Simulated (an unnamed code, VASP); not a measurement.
# Te2Pd in two plane-wave programs, part 2 of 2

Aim: how closely do two programs agree when they are given the same cell, functional and k mesh? The cell is taken from a series of runs on this material, whose earlier steps may have relaxed, scaled, displaced or heated it; both programs get it as it stands.

VASP 6.6.1 and the unnamed code.

So far: Starting point; VASP: zone-centre phonons, LDA.

### Step 3. The unnamed code: zone-centre phonons, LDA

Level of this step: the unnamed code beside VASP: Kohn-Sham DFT, plane waves, LDA (unnamed code).

The unnamed code runs on its PAW soft_1 files.

The same cell, functional (in two slightly different forms), mesh and smearing now go to the unnamed code, which takes its cutoff from its data sets.

input.yaml

```yaml
crystal:
  lattice:
    - [3.7503792358, 0.0, 0.0]
    - [-1.8751896179, 3.280402929, 0.0]
    - [0.0, 0.0, 31.0]
  atoms:
    - { symbol: Pd, position: [0.334546161, 0.6690923221, 0.3225806452] }
    - { symbol: Te, position: [0.6660602528, 0.3321205056, 0.3722419157] }
    - { symbol: Te, position: [0.6660602528, 0.3321205056, 0.2729193747] }
  periodic: [true, true, false]
kpoints:
  mp_grid: { grid: [15, 15, 1] }
hamiltonian:
  xc: lda
  pseudopotentials: { kind: paw, paw: { folder: soft_1 }, xc_functional: pbe }
scf:
  occupations: { method: methfessel_paxton, width: 0.2 }
output:
  eigenvalues: true
phonons:
  method: dfpt
```

Launch:

```
$ dft run input.yaml --threads 4 --pin off --max-ram 16384MiB --backend cpu --events-out ev --progress --plain --runs-dir out
```

Numbers of over 12 decimals in the logs are rounded to 6 here.

What it wrote:

```text
Warning: crystal.symmetry: narrowed to the stabiliser of the run's FFT grids — unitary ops 4 → 2. A phonons.method: dfpt run fills in the rows of the dynamical matrix that it does not solve by its symmetry operations, which is exact only for operations that map its FFT grids onto themselves: filled in by any other, the frequencies could depend on the order in which like atoms are typed, or, by more than the grids' own error, on where the crystal sits among the grids' points. Excluded: 2 operations. The run can therefore solve more perturbations, solve them on more k-points, or both, and cost more. [rest of the remark cut]
Engine: dft, aarch64-unknown-linux-gnu
Pseudopotentials: kind: paw
Pseudopotential: Pd, paw, valence charge 18, recommended cutoff 420 eV (normal), soft_1/Pd.paw
Pseudopotential: Te, paw, valence charge 16, recommended cutoff 420 eV (normal), soft_1/Te.paw
Functional definition: SPW92
  exchange = slater_x
  correlation = pw_c
Crystal: 3 atoms, lattice volume = 381.385 Å³
Basis set: ecut = 420 eV, 7503 PW (Γ), exchange–correlation on 54×54×432 points (8 copies of the dense FFT grid, shifted against one another)
Bands: 30, of which v1, the nominal top of the filled ones, is band 25 counted from 1 (24 counted from 0)
Symmetry: 4 space group operations
k-points: 64 of 225 (irreducible under 2 space group operations, time reversal used)
Non-local potential: Pd, projectors of the file, l = 0: 2, l = 1: 2, l = 2: 2, l = 3: 1
Non-local potential: Te, projectors of the file, l = 0: 2, l = 1: 2, l = 2: 2, l = 3: 1
PAW form: soft (Blöchl's): semilocal exchange-correlation on the pseudo side does not see the compensation charge
PAW frozen core: Pd, regenerated for the run's functional, and the local potential with it (the file was generated under x = pbe(κ = 0.804, μ = 0.219515), c = pbe(β = 0.066725))
PAW frozen core: Te, regenerated for the run's functional, and the local potential with it (the file was generated under x = pbe(κ = 0.804, μ = 0.219515), c = pbe(β = 0.066725))
PAW one-centre angular grid: Pd, 590 points (default); XC on 64 Gauss nodes
PAW one-centre angular grid: Te, 590 points (default); XC on 64 Gauss nodes
Initial density: superposition of atomic densities (neutral atoms: chi_scale 0, normalization atom)
Initial wavefunctions: pseudopotential atomic-orbital guess
Functional: x = slater, c = lda
SCF iter   1: F=—  HF=-20502.257060 eV  |F-HF|=—  |Δ(HF+E_count)|=         —  Δρ=6.14e-2  dr2=2.22e1  ethr=3.10e-3  ⟨swp⟩=16.3  Hψ=14335  notcnv=0
preconditioner: auto → LDOS  [metal: Δε(μ)=0.001 eV  Ē_g=7.857 eV  σ=0.200 eV  W_gap=0.01  n_scr=36 (ndim 8)  ℏωp=8.9 eV  f_vac=0.765  D(μ)=2.71/eV (n_scr^D=10)  β→1.0]
SCF iter   2: F=—  HF=-20499.848693 eV  |F-HF|=—  |Δ(HF+E_count)|=    2.41e0  S|Δr|=    0.00e0  Δρ=1.72e-2  dr2=1.93e0  ethr=3.10e-3  ⟨swp⟩=4.0  Hψ=5414  notcnv=0  defer=2
SCF iter   3: F=—  HF=-20499.595035 eV  |F-HF|=—  |Δ(HF+E_count)|=   2.54e-1  S|Δr|=    0.00e0  Δρ=1.76e-2  dr2=1.20e0  ethr=3.10e-3  ⟨swp⟩=4.3  Hψ=5519  notcnv=0  defer=6
SCF iter   4: F=—  HF=-20499.281355 eV  |F-HF|=—  |Δ(HF+E_count)|=   3.14e-1  S|Δr|=    0.00e0  Δρ=2.41e-3  dr2=6.71e-2  ethr=2.40e-3  ⟨swp⟩=3.7  Hψ=4827  notcnv=0  defer=6
SCF iter   5: F=—  HF=-20499.273462 eV  |F-HF|=—  |Δ(HF+E_count)|=   7.89e-3  S|Δr|=    0.00e0  Δρ=6.45e-4  dr2=3.50e-3  ethr=1.34e-4  ⟨swp⟩=3.0  Hψ=4094  notcnv=0  defer=5
SCF iter   6: F=—  HF=-20499.274825 eV  |F-HF|=—  |Δ(HF+E_count)|=   1.36e-3  S|Δr|=    0.00e0  Δρ=1.75e-4  dr2=2.96e-4  ethr=7.00e-6  ⟨swp⟩=3.0  Hψ=3444  notcnv=0  defer=5
SCF iter   7: F=—  HF=-20499.274844 eV  |F-HF|=—  |Δ(HF+E_count)|=   1.86e-5  S|Δr|=    0.00e0  Δρ=4.82e-5  dr2=2.06e-5  ethr=5.92e-7  ⟨swp⟩=3.1  Hψ=3613  notcnv=0  defer=5
SCF iter   8: F=—  HF=-20499.274846 eV  |F-HF|=—  |Δ(HF+E_count)|=   2.91e-6  S|Δr|=    0.00e0  Δρ=1.90e-5  dr2=2.50e-6  ethr=4.11e-8  ⟨swp⟩=3.3  Hψ=3805  notcnv=0  defer=5
SCF iter   9: F=—  HF=-20499.274922 eV  |F-HF|=—  |Δ(HF+E_count)|=   7.56e-5  S|Δr|=    0.00e0  Δρ=9.71e-6  dr2=5.70e-7  ethr=5.01e-9  ⟨swp⟩=3.5  Hψ=4151  notcnv=0  defer=5
SCF iter  10: F=—  HF=-20499.274922 eV  |F-HF|=—  |Δ(HF+E_count)|=   1.39e-7  S|Δr|=    0.00e0  Δρ=2.80e-6  dr2=4.56e-8  ethr=1.14e-9  ⟨swp⟩=3.0  Hψ=3748  notcnv=0  defer=5
SCF iter  11: F=—  HF=-20499.274922 eV  |F-HF|=—  |Δ(HF+E_count)|=   1.08e-7  S|Δr|=    0.00e0  Δρ=7.42e-7  dr2=2.34e-9  ethr=9.13e-11  ⟨swp⟩=3.8  Hψ=4372  notcnv=0  defer=5
SCF iter  12: F=—  HF=-20499.274922 eV  |F-HF|=—  |Δ(HF+E_count)|=   1.73e-8  S|Δr|=    0.00e0  Δρ=2.61e-7  dr2=2.37e-10  ethr=4.69e-12  ⟨swp⟩=3.3  Hψ=4184  notcnv=0  defer=5
SCF iter  13: F=—  HF=-20499.274922 eV  |F-HF|=—  |Δ(HF+E_count)|=  6.77e-10  S|Δr|=    0.00e0  Δρ=8.23e-8  dr2=2.96e-11  ethr=1.00e-12  ⟨swp⟩=3.7  Hψ=4364  notcnv=0  defer=5
SCF iter  14: F=-20499.274922 eV  HF=-20499.274922 eV  |F-HF|=2.07e-10  |Δ(HF+E_count)|=  2.29e-10  S|Δr|=    0.00e0  Δρ=1.36e-8  dr2=7.02e-13  ethr=1.00e-12  ⟨swp⟩=17.4  Hψ=15214  notcnv=0
SCF 1 converged in 14 iterations: F = -20499.274922 eV  dr2 = 7.02e-13
  greatest PAW one-centre occupation: 0.999 electrons in one spin orbital (limit 2), on the Te atom at site 1 (counted from 0), in its partial waves of l = 2
DFPT response loops at Γ: preconditioner auto → none (partly filled bands, converged f_vac=0.767); β = 0.50; Broyden in place of MSR1
SCF converged after 14 iterations
Stability not checked: this state was not tested for a lower state beside it, because cold or Methfessel-Paxton smearing, or corrected tetrahedra, fill the levels in a way that the test cannot read (fill_not_monotonic; see scf.lower_state_search)
Free energy (F): -20499.274922 eV
Harris-Foulkes:  -20499.274922 eV  (|F-HF|=2.07e-10)
Internal energy: -20499.266820 eV  (E = F + TS)
E sigma→0 (E₀):  -20499.272897 eV
Entropy (-TS):   -0.008102 eV (-2.701 meV/atom)
Fermi energy:    -4.490798 eV
--- Per-component energies (eV) ---
  E_band       = -1556.476192
  E_kinetic    = 796.976258
  E_local      = -119973.446208  (includes V_loc(G=0)·N_el)
  E_nonlocal   = 518.044011
  E_hartree    = 59352.886734
  E_xc         = -382.539338
  E_vxc        = -381.073070  (∫ρ·V_xc dr)
  E_paw        = -12719.123238  (= ΣΔE_a)
  E_vpaw       = -1222.751087  (= ΣTr[D̂ρ^β])
  E_aug_tail   = 0.000338  (compensation charges beyond the density's cutoff)
  E_ewald      = 51905.896605
  E_core_change = 2.038019  (= ΣΔE_core)
  E_smearing   = -0.008102  (= −TS)
  E_closure    = -0.000000  (closes the sum)
  Σ components = -20499.274922   (vs F -20499.274922, Δ=0.00e0)
--- Band table (eV; the first three rows and the last of 64) ---
  k-point 0: bands = [... 21 lower, -7.1068, -5.7255, -3.4079, -3.3152, -3.2004, -3.1761, -0.9866 (-0.9868°), -0.3651, ... 1 higher]
  k-point 1: bands = [... 21 lower, -7.1299, -5.6572, -3.7787, -3.4885, -3.4496, -3.1737, -0.8283 (-0.8287°), -0.2975, ... 1 higher]
  k-point 2: bands = [... 21 lower, -7.2109, -5.5014, -4.5271, -4.1118, -3.8008, -3.1680, -0.5920 (-0.5926°), -0.1112, ... 1 higher]
  k-point 63: bands = [... 21 lower, -7.9040, -6.8738, -6.8378, -5.9427, -4.3860, -3.3100, -0.5635, 1.1478, ... 1 higher]
  ° read free of the cell's end (the report's vacuum.weakly_bound_levels)
--- Phonons (Γ-DFPT): 9 representative perturbations + reference, on 64 of 225 k-points (Σ response iterations 42) ---
  ASR residual: 5.860e-5 → 0.000e0 eV/Å²; symmetrization residual: 3.526e-5 eV/Å²
  The last average, over the group as it would stand without the narrowing to the FFT grids, took up to 9.804e-6 eV/Å² of the zone centre's force constants
  ASR residual per site (eV/Å²): 5.86e-5 4.55e-5 4.82e-5
  Γ frequencies (cm⁻¹): 0.00 0.00 0.00 97.31 97.64 148.30 156.34 156.48 157.11
  non-analytic LO–TO correction: not included (Born effective charges unavailable; polar crystals: no LO–TO splitting at Γ)
```

It took 4.8 min on 4 threads of Arm Neoverse V1, shared host; peak memory 2.2 GiB.

In the SCF lines HF is the Harris–Foulkes energy and dr2 the Hartree energy of the density residual, in eV; the loop may stop once dr2 is under the threshold and the program's other checks hold. Hψ counts applications of the Hamiltonian.

### Step 4. Comparison

Known differences besides the potentials themselves: the unnamed code cuts the interaction across the vacuum, VASP repeats the sheet without a dipole correction; the data sets hold 50 valence electrons in the unnamed code (on its PAW soft_1 files) and 22 in VASP; the cutoff is 420 eV in the unnamed code and 500 eV in VASP; VASP's log shows a relativistic correction to its local exchange, the unnamed code's none. Total energies have different zeros and are not compared.

Compared:

```tsv
quantity	unnamed code	VASP	difference
optical mode 1 (cm⁻¹)	97.3	97.5	-0.20 %
optical mode 2 (cm⁻¹)	97.6	97.9	-0.23 %
optical mode 3 (cm⁻¹)	148.3	149.5	-0.83 %
optical mode 4 (cm⁻¹)	156.3	156.7	-0.25 %
optical mode 5 (cm⁻¹)	156.5	156.9	-0.28 %
optical mode 6 (cm⁻¹)	157.1	157.5	-0.27 %
```

Modes are paired by rising frequency, not by their patterns, so a pair may set unlike modes beside each other; they are those without the splitting of longitudinal modes. Where the cell holds vacuum, a pressure given here is an average over it and none of the material.

### Step 5. What came out

```yaml
r_m_s_difference_of_the_optical_zone_centre_modes_each_program_s_sorted_by_frequency_zone_centre_phonons_lda: 0.60 cm⁻¹
difference_in_optical_mode_3_zone_centre_phonons_lda: -0.8 %
```

The r.m.s. difference of the optical zone-centre modes, each program's sorted by frequency is 0.60 cm⁻¹ (zone-centre phonons, LDA). The data sets hold unlike numbers of valence electrons (50 in the unnamed code and 22 in VASP), so part of the differences may come from the potentials. Among the rows given in per cent, the largest difference of the zone-centre phonons, LDA pair is in optical mode 3, -0.8 %. Such differences can come from data sets, numerical settings and the points named under the comparisons, not from the functional's error against experiment.

[Lines on the potential files, build, host, timing and source positions are cut from VASP's logs without a mark.]

[Logs are printed without paths, hosts, clocks, repeated set-up lines and the standing remarks that a program may print on its own settings, such as how far it seeks lower states.]

[Hosts, paths, dates, database ids (printed as entryN), source tags and the programs' standing remarks are cut or masked in the printed files.]

[VASP runs that did not converge can be left out without a line of their own.]
